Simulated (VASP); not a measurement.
A convergence study with VASP on Sn (diamond): one setting is varied, all else stays as given below, so the limit is that of these other settings.

```xyz
2
Lattice="0.0000 3.2445 3.2445 3.2445 0.0000 3.2445 3.2445 3.2445 0.0000" Properties=species:S:1:pos:R:3 pbc="T T T"
Sn     0.0000     0.0000     0.0000
Sn     1.6222     1.6222     1.6222
```

Calculation: PBE GGA, VASP's PBE PAW potentials (set 64) (plane waves; VASP). The tightest run used: 550 eV cut-off, 16×16×16 Γ-centred mesh, tetrahedra with Blöchl corrections, potentials Sn_d.

The settings run are 3×3×3 mesh; 4×4×4 mesh; 5×5×5 mesh; 6×6×6 mesh; 7×7×7 mesh; 8×8×8 mesh; 9×9×9 mesh; 10×10×10 mesh; 11×11×11 mesh; 12×12×12 mesh; 13×13×13 mesh; 14×14×14 mesh; 15×15×15 mesh; 16×16×16 mesh. From which on does the energy per atom stay within 0.002 eV/atom of the tightest run?

From 10×10×10 mesh on: it is off by 0.0015 there and by no more than 0.002 in any finer run, while 9×9×9 mesh is off by 0.0026.
```json
[
 {"setting": "3×3×3 mesh", "E (eV/atom)": "-3.5243", "pressure (GPa)": "4.77", "irreducible k-points": "4", "difference judged (eV/atom)": "0.2971"},
 {"setting": "4×4×4 mesh", "E (eV/atom)": "-3.7199", "pressure (GPa)": "3.64", "irreducible k-points": "8", "difference judged (eV/atom)": "0.1015"},
 {"setting": "5×5×5 mesh", "E (eV/atom)": "-3.7805", "pressure (GPa)": "3.31", "irreducible k-points": "10", "difference judged (eV/atom)": "0.0409"},
 {"setting": "6×6×6 mesh", "E (eV/atom)": "-3.8030", "pressure (GPa)": "3.21", "irreducible k-points": "16", "difference judged (eV/atom)": "0.0185"},
 {"setting": "7×7×7 mesh", "E (eV/atom)": "-3.8123", "pressure (GPa)": "3.18", "irreducible k-points": "20", "difference judged (eV/atom)": "0.0091"},
 {"setting": "8×8×8 mesh", "E (eV/atom)": "-3.8166", "pressure (GPa)": "3.17", "irreducible k-points": "29", "difference judged (eV/atom)": "0.0048"},
 {"setting": "9×9×9 mesh", "E (eV/atom)": "-3.8188", "pressure (GPa)": "3.17", "irreducible k-points": "35", "difference judged (eV/atom)": "0.0026"},
 {"setting": "10×10×10 mesh", "E (eV/atom)": "-3.8199", "pressure (GPa)": "3.17", "irreducible k-points": "47", "difference judged (eV/atom)": "0.0015"},
 {"setting": "11×11×11 mesh", "E (eV/atom)": "-3.8206", "pressure (GPa)": "3.17", "irreducible k-points": "56", "difference judged (eV/atom)": "0.0009"},
 {"setting": "12×12×12 mesh", "E (eV/atom)": "-3.8209", "pressure (GPa)": "3.18", "irreducible k-points": "72", "difference judged (eV/atom)": "0.0005"},
 {"setting": "13×13×13 mesh", "E (eV/atom)": "-3.8211", "pressure (GPa)": "3.17", "irreducible k-points": "84", "difference judged (eV/atom)": "0.0003"},
 {"setting": "14×14×14 mesh", "E (eV/atom)": "-3.8213", "pressure (GPa)": "3.17", "irreducible k-points": "104", "difference judged (eV/atom)": "0.0001"},
 {"setting": "15×15×15 mesh", "E (eV/atom)": "-3.8214", "pressure (GPa)": "3.17", "irreducible k-points": "120", "difference judged (eV/atom)": "0.0001"},
 {"setting": "16×16×16 mesh", "E (eV/atom)": "-3.8214", "pressure (GPa)": "3.17", "irreducible k-points": "145", "difference judged (eV/atom)": "0.0000"}
]
```

Left out are rungs that failed or repeat a setting and relaxations that didn't move; long series are thinned to 24 rows.

The compound is Sn in the diamond structure, grey tin, stable below 13 °C. The cell was not relaxed at this level.
